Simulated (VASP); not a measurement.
# SiGe2N4 (I4/mmm) in VASP: further runs

Runs on SiGe2N4. Level: PBE. Tasks: single point.

Program: VASP 6.6.1. These are calculated values, not measurements. Logs are shortened: lines on timing, memory, paths and dates and some standing lists are left out, and cuts for length are marked.

## 1. The cell of the first run

It takes space group I4/mmm (No. 139, tetragonal). Conventional cell: a = 6.135 Å, b = 6.135 Å, c = 4.885 Å, α = 90.00°, β = 90.00°, γ = 90.00°. Si (site symmetry 4/mmm) has 12 N at 2.65 to 2.97 Å as nearest neighbours. Ge (site symmetry -4m2) is surrounded by 2 Ge at 2.44 Å and 8 N at 2.54 Å. N (site symmetry m2m) is surrounded by 4 N at 2.38 to 2.63 Å and 4 Ge at 2.54 Å and 1 Si at 2.65 Å.

The cell was built by a generator and needn't be a form met in nature.

## 2. Single point, PBE (species swapped into the ErAl4Mo2 type (I4/mmm, No. 139))

The input, INCAR:

```
SYSTEM = SiGe2N4
PREC = Accurate
ENCUT = 520
EDIFF = 1E-6
ISMEAR = 0
SIGMA = 0.1
LREAL = .False.
LASPH = .True.
NELM = 100
ALGO = Normal
ISIF = 2
LWAVE = .False.
LCHARG = .False.
GGA = PE
NBANDS = 35
```

The input, KPOINTS:

```
regular mesh
0
Gamma
  4 4 4
  0 0 0
```

The input, POSCAR:

```
SiGe2N4
1.0
   -3.0674338300      3.0674338300      2.4424576300
    3.0674338300     -3.0674338300      2.4424576300
    3.0674338300      3.0674338300     -2.4424576300
Si Ge N
1 2 4
Direct
    0.0000000000      0.0000000000      0.0000000000
    0.7500000000      0.2500000000      0.5000000000
    0.2500000000      0.7500000000      0.5000000000
    0.3058171300      0.3058171300      0.6116342500
    0.6941828700      0.6941828700      0.3883657500
    0.3058171300      0.6941828700      0.0000000000
    0.6941828700      0.3058171300      0.0000000000
```

Potentials or basis: VASP PAW PBE potentials, release 64 (Si, Ge_d, N).

The run is started by

```console
$ cat potpaw_PBE.64/Si/POTCAR potpaw_PBE.64/Ge_d/POTCAR potpaw_PBE.64/N/POTCAR > POTCAR
$ mpirun -np 1 vasp_std > vasp.out
```

OUTCAR:

```text
SYSTEM = SiGe2N4
   PREC = Accurate
   ENCUT = 520
   EDIFF = 1E-6
   ISMEAR = 0
   LREAL = .False.
   LASPH = .True.
   NELM = 100
   ISIF = 2
   GGA = PE

 ion  position               nearest neighbor table
   1  0.000  0.000  0.000-
   2  0.750  0.250  0.500-   3 2.44   3 2.44
   3  0.250  0.750  0.500-   2 2.44   2 2.44
   4  0.306  0.306  0.612-
   5  0.694  0.694  0.388-
   6  0.306  0.694  0.000-
   7  0.694  0.306  0.000-

  LATTYP: Found a body centered tetragonal cell.
 ALAT       =     6.1348676600
 C/A-ratio  =     0.7962543824

  Lattice vectors:

 A1 = (  -3.0674338300,   3.0674338300,   2.4424576300)
 A2 = (   3.0674338300,  -3.0674338300,   2.4424576300)
 A3 = (   3.0674338300,   3.0674338300,  -2.4424576300)

Analysis of symmetry for initial positions (statically):
=====================================================================
 Subroutine PRICEL returns:
 Original cell was already a primitive cell.

 Routine SETGRP: Setting up the symmetry group for a
 body centered tetragonal supercell.

 Subroutine GETGRP returns: Found 16 space group operations
 (whereof 16 operations were pure point group operations)
 out of a pool of 16 trial point group operations.

The static configuration has the point symmetry D_4h.

Analysis of symmetry for dynamics (positions and initial velocities):
=====================================================================
 Subroutine PRICEL returns:
 Original cell was already a primitive cell.

 Routine SETGRP: Setting up the symmetry group for a
 body centered tetragonal supercell.

 Subroutine GETGRP returns: Found 16 space group operations
 (whereof 16 operations were pure point group operations)
 out of a pool of 16 trial point group operations.

The dynamic configuration has the point symmetry D_4h.

 Subroutine INISYM returns: Found 16 space group operations
 (whereof 16 operations are pure point group operations),
 and found     1 'primitive' translations

----------------------------------------------------------------------------------------

                                     Primitive cell

  volume of cell :      91.9258

  direct lattice vectors                    reciprocal lattice vectors
    -3.067433830  3.067433830  2.442457630     0.000000000  0.163002701  0.204711842
     3.067433830 -3.067433830  2.442457630     0.163002701  0.000000000  0.204711842
     3.067433830  3.067433830 -2.442457630     0.163002701  0.163002701  0.000000000

  length of vectors
     4.978343086  4.978343086  4.978343086     0.261680757  0.261680757  0.230520631

  position of ions in fractional coordinates (direct lattice)
     0.000000000  0.000000000  0.000000000
     0.750000000  0.250000000  0.500000000
     0.250000000  0.750000000  0.500000000
     0.305817130  0.305817130  0.611634250
     0.694182870  0.694182870  0.388365750
     0.305817130  0.694182870  0.000000000
     0.694182870  0.305817130  0.000000000

  ion indices of the primitive-cell ions
   primitive index   ion index
                 1           1
                 2           2
                 3           3
                 4           4
                 5           5
                 6           6
                 7           7

----------------------------------------------------------------------------------------

 KPOINTS: regular mesh

Automatic generation of k-mesh.
 Grid dimensions read from file:
 generate k-points for:    4    4    4

 Generating k-lattice:

  Cartesian coordinates                     Fractional coordinates (reciprocal lattice)
     0.000000000  0.040750675  0.051177960     0.250000000  0.000000000  0.000000000
     0.040750675  0.000000000  0.051177960     0.000000000  0.250000000  0.000000000
     0.040750675  0.040750675  0.000000000     0.000000000  0.000000000  0.250000000

  Length of vectors
     0.065420189  0.065420189  0.057630158

  Shift w.r.t. Gamma in fractional coordinates (k-lattice)
     0.000000000  0.000000000  0.000000000

 Subroutine IBZKPT returns following result:
 ===========================================

 Found     13 irreducible k-points:

 Following reciprocal coordinates:
            Coordinates               Weight
  0.000000  0.000000  0.000000      1.000000
  0.250000  0.000000  0.000000      8.000000
  0.500000  0.000000  0.000000      4.000000
  0.250000  0.250000  0.000000      8.000000
  0.500000  0.250000  0.000000     16.000000
 -0.250000  0.250000  0.000000      4.000000
  0.500000  0.500000  0.000000      2.000000
  0.250000  0.250000  0.250000      2.000000
 -0.250000  0.250000  0.250000      4.000000
  0.500000  0.500000  0.250000      4.000000
 -0.250000  0.500000  0.250000      8.000000
 -0.250000 -0.250000  0.250000      2.000000
  0.500000  0.500000  0.500000      1.000000
   k-points           NKPTS =     13   k-points in BZ     NKDIM =     13   number of bands    NBANDS=     35
   number of dos      NEDOS =    301   number of ions     NIONS =      7
   total plane-waves  NPLWV =  64000
   dimension x,y,z NGX =    40 NGY =   40 NGZ =   40
   dimension x,y,z NGXF=    80 NGYF=   80 NGZF=   80
   ions per type =               1   2   4
   NGX,Y,Z   is equivalent  to a cutoff of  13.36, 13.36, 13.36 a.u.
   NGXF,Y,Z  is equivalent  to a cutoff of  26.72, 26.72, 26.72 a.u.
 SYSTEM =  SiGe2N4
   PREC   = accura    normal or accurate (medium, high low for compatibility)
   ISTART =      0    job   : 0-new  1-cont  2-samecut
   ICHARG =      2    charge: 1-file 2-atom 10-const
   ISPIN  =      1    spin polarized calculation?
   LNONCOLLINEAR =      F non collinear calculations
   LSORBIT =      F    spin-orbit coupling
   LASPH  =      T    aspherical Exc in radial PAW
   ENCUT  =  520.0 eV  38.22 Ry    6.18 a.u.   9.26  9.26  9.26*2*pi/ulx,y,z
   NELM   =    100;   NELMIN=  2; NELMDL= -5     # of ELM steps
   EDIFF  = 0.1E-05   stopping-criterion for ELM
   LREAL  =      F    real-space projection
   EDIFFG = 0.1E-04   stopping-criterion for IOM
   NSW    =      0    number of steps for IOM
   IBRION =     -1    ionic relax: 0-MD 1-quasi-New 2-CG
   NFREE  =      0    steps in history (QN), initial steepest desc. (CG)
   ISIF   =      2    stress and relaxation
   ISYM   =      2    0-nonsym 1-usesym 2-fastsym
   POTIM  = 0.5000    time-step for ionic-motion
   TEBEG  =    0.0;   TEEND  =   0.0 temperature during run
   PSTRESS=    0.0 pullay stress
   NELECT =      52.0000    total number of electrons
   NUPDOWN=      -1.0000    fix difference up-down
   EMIN   =  10.00;   EMAX   =-10.00  energy-range for DOS
   EFERMI =   0.00;   METHOD = LEGACY
   ISMEAR =     0;   SIGMA  =   0.10  broadening in eV -4-tet -1-fermi 0-gaus
   EFERMI_NEDOS =   21; number of points for ismear=-14 and -15
   IALGO  =     38    algorithm
   IMIX   =      4    mixing-type and parameters
     AMIX     =   0.40;   BMIX     =  1.00
     AMIX_MAG =   1.60;   BMIX_MAG =  1.00
  volume/ion in A,a.u.               =      13.13        88.62
  Fermi-wavevector in a.u.,A,eV,Ry     =   1.353932  2.558560 24.941267  1.833131
  Thomas-Fermi vector in A             =   2.481146
   LORBIT       =      0    0 simple, 1 ext, 2 COOP (PROOUT), +10 PAW based schemes
   GGA     = PE    functional components
   LHFCALC =     F    Hartree Fock is set to
   AEXX    =    0.0000 exact exchange contribution
   IVDW    =     0    specifies the selected vdW correction
   LEPSILON=     F    determine dielectric tensor
   LRPA    =     F    only Hartree local field effects (RPA)
 non-spin polarized calculation
 Gauss-broadening in eV      SIGMA  =   0.10
  energy-cutoff  :      520.00
  volume of cell :       91.93
 maximum number of plane-waves:      2493
 NGX is ok and might be reduce to    40
   NGX = 19   NGY = 19   NGZ = 19

 number of electron      52.0000004 magnetization

 Free energy of the ion-electron system (eV)
  ---------------------------------------------------
  ext. energy  EPLUGINS =         0.00000000
  ---------------------------------------------------
  free energy    TOTEN  =       -31.86573793 eV

  energy without entropy =      -31.84708588  energy(sigma->0) =      -31.85641191

 E-fermi :   5.0906     XC(G=0): -11.1245

 val. band max:        5.0464583015   @ k =  -0.2500   0.2500   0.2500
 cond. band min:       5.1177744609   @ k =  -0.2500   0.5000   0.2500
 fundamental gap:      0.0713161594
 Fermi energy:         5.0905755137

 k-point     1 :       0.0000    0.0000    0.0000
  band No.  band energies     occupation
      1     -19.8051      2.00000
      2     -19.6208      2.00000
      3     -19.6208      2.00000
      4     -19.5344      2.00000
      5     -19.5288      2.00000
      6     -19.5062      2.00000
[... 27 lines left out ...]
     34      12.0792      0.00000
     35      12.1008      0.00000

 k-point     2 :       0.2500    0.0000    0.0000
  band No.  band energies     occupation
      1     -19.7347      2.00000
      2     -19.5927      2.00000
      3     -19.5927      2.00000
      4     -19.5285      2.00000
      5     -19.5257      2.00000
      6     -19.5097      2.00000
[... 27 lines left out ...]
     34      10.3189      0.00000
     35      11.1366      0.00000

 k-point     3 :       0.5000    0.0000    0.0000
  band No.  band energies     occupation
      1     -19.5644      2.00000
      2     -19.5644      2.00000
      3     -19.5259      2.00000
      4     -19.5257      2.00000
      5     -19.5233      2.00000
      6     -19.5232      2.00000
[... 27 lines left out ...]
     34       9.5672      0.00000
     35      10.3824      0.00000

 k-point     4 :       0.2500    0.2500    0.0000
  band No.  band energies     occupation
      1     -19.5647      2.00000
      2     -19.5641      2.00000
      3     -19.5267      2.00000
      4     -19.5251      2.00000
      5     -19.5237      2.00000
      6     -19.5225      2.00000
[... 27 lines left out ...]
     34       9.7919      0.00000
     35      10.1093      0.00000

 k-point     5 :       0.5000    0.2500    0.0000
  band No.  band energies     occupation
      1     -19.7344      2.00000
      2     -19.5929      2.00000
      3     -19.5901      2.00000
      4     -19.5265      2.00000
      5     -19.5255      2.00000
      6     -19.5092      2.00000
[... 27 lines left out ...]
     34       9.2381      0.00000
     35       9.8782      0.00000

 k-point     6 :      -0.2500    0.2500    0.0000
  band No.  band energies     occupation
      1     -19.8049      2.00000
      2     -19.6210      2.00000
      3     -19.6188      2.00000
      4     -19.5320      2.00000
      5     -19.5294      2.00000
      6     -19.5059      2.00000
[... 27 lines left out ...]
     34      10.5701      0.00000
     35      10.5925      0.00000

 k-point     7 :       0.5000    0.5000    0.0000
  band No.  band energies     occupation
      1     -19.8048      2.00000
      2     -19.6212      2.00000
      3     -19.6167      2.00000
      4     -19.5300      2.00000
      5     -19.5297      2.00000
      6     -19.5056      2.00000
[... 27 lines left out ...]
     34       8.8040      0.00000
     35       9.1648      0.00000

 k-point     8 :       0.2500    0.2500    0.2500
  band No.  band energies     occupation
      1     -19.5644      2.00000
      2     -19.5644      2.00000
      3     -19.5273      2.00000
      4     -19.5243      2.00000
      5     -19.5241      2.00000
      6     -19.5221      2.00000
[... 27 lines left out ...]
     34       9.9055      0.00000
     35      10.2631      0.00000

 k-point     9 :      -0.2500    0.2500    0.2500
  band No.  band energies     occupation
      1     -19.8048      2.00000
      2     -19.6190      2.00000
      3     -19.6189      2.00000
      4     -19.5301      2.00000
      5     -19.5296      2.00000
      6     -19.5056      2.00000
[... 27 lines left out ...]
     34       9.3884      0.00000
     35      10.4607      0.00000

 k-point    10 :       0.5000    0.5000    0.2500
  band No.  band energies     occupation
      1     -19.8046      2.00000
      2     -19.6191      2.00000
      3     -19.6168      2.00000
      4     -19.5308      2.00000
      5     -19.5272      2.00000
      6     -19.5053      2.00000
[... 27 lines left out ...]
     34       8.9506      0.00000
     35       9.3678      0.00000

 k-point    11 :      -0.2500    0.5000    0.2500
  band No.  band energies     occupation
      1     -19.7341      2.00000
      2     -19.5903      2.00000
      3     -19.5902      2.00000
      4     -19.5274      2.00000
      5     -19.5223      2.00000
      6     -19.5087      2.00000
[... 27 lines left out ...]
     34       9.2183      0.00000
     35       9.7956      0.00000

 k-point    12 :      -0.2500   -0.2500    0.2500
  band No.  band energies     occupation
      1     -19.5651      2.00000
      2     -19.5637      2.00000
      3     -19.5261      2.00000
      4     -19.5261      2.00000
      5     -19.5227      2.00000
      6     -19.5227      2.00000
[... 27 lines left out ...]
     34      10.1364      0.00000
     35      10.1364      0.00000

 k-point    13 :       0.5000    0.5000    0.5000
  band No.  band energies     occupation
      1     -19.8045      2.00000
      2     -19.6170      2.00000
      3     -19.6170      2.00000
      4     -19.5316      2.00000
      5     -19.5247      2.00000
      6     -19.5050      2.00000
[... 27 lines left out ...]
     34       9.0867      0.00000
     35       9.0867      0.00000

------------------------ aborting loop because EDIFF is reached ----------------------------------------

  FORCE on cell =-STRESS in cart. coord.  units (eV):
  Direction    XX          YY          ZZ          XY          YZ          ZX
  --------------------------------------------------------------------------------------
  -------------------------------------------------------------------------------------
  Total      -10.7551962    -10.7551962      1.0373378      0.0000000      0.0000000      0.0000000
  in kB     -187.4526072   -187.4526072     18.0797883      0.0000000      0.0000000      0.0000000
  external PRESSURE =    -118.9418087 kB  Pullay stress =       0.0000000 kB

 VOLUME and BASIS-vectors are now :
 -----------------------------------------------------------------------------
  energy-cutoff  :      520.00
  volume of cell :       91.93
      direct lattice vectors                 reciprocal lattice vectors
    -3.067433830  3.067433830  2.442457630     0.000000000  0.163002701  0.204711842
     3.067433830 -3.067433830  2.442457630     0.163002701  0.000000000  0.204711842
     3.067433830  3.067433830 -2.442457630     0.163002701  0.163002701  0.000000000

 POSITION                                       TOTAL-FORCE (eV/Angst)
 -----------------------------------------------------------------------------------
      0.00000      0.00000      0.00000         0.000000     -0.000000      0.000000
      0.00000      3.06743      1.22123         0.000000     -0.000000      0.000000
      3.06743      0.00000      1.22123         0.000000      0.000000      0.000000
      1.87615      1.87615      0.00000        -0.528204     -0.528204      0.000000
      1.19129      1.19129      2.44246         0.528204      0.528204     -0.000000
      1.19129     -1.19129      2.44246         0.528204     -0.528204      0.000000
     -1.19129      1.19129      2.44246        -0.528204      0.528204      0.000000
 -----------------------------------------------------------------------------------
    total drift:                                0.000000      0.000000      0.000000

  FREE ENERGIE OF THE ION-ELECTRON SYSTEM (eV)
  ---------------------------------------------------
  free  energy   TOTEN  =       -31.8657379282 eV

  energy  without entropy=      -31.8470858826  energy(sigma->0) =      -31.85641191
```

Run time: 67 s. Hardware: 1 thread of AMD EPYC 7R13 (Zen 3), shared host; peak memory 0.21 GiB.

Results:

```
Free energy            : -31.8657 eV
Pressure               : -11.9 GPa
Largest force          : 0.747 eV/Å
Band gap on the k mesh : none (metal or under the smearing width)
```

Forces on the atoms (eV/Å):
```
Si   0.000  0.000  0.000
Ge   0.000  0.000  0.000
Ge   0.000  0.000  0.000
N   -0.528 -0.528  0.000
N    0.528  0.528  0.000
N    0.528 -0.528  0.000
N   -0.528  0.528  0.000
```

Stress tensor (GPa, compression positive):
```
-18.75   0.00   0.00
  0.00 -18.75   0.00
  0.00   0.00   1.81
```

Caveat: the k mesh is coarse (spacing up to 0.41 Å⁻¹), so the values aren't converged.

(Part 1 of 2 ends here.)
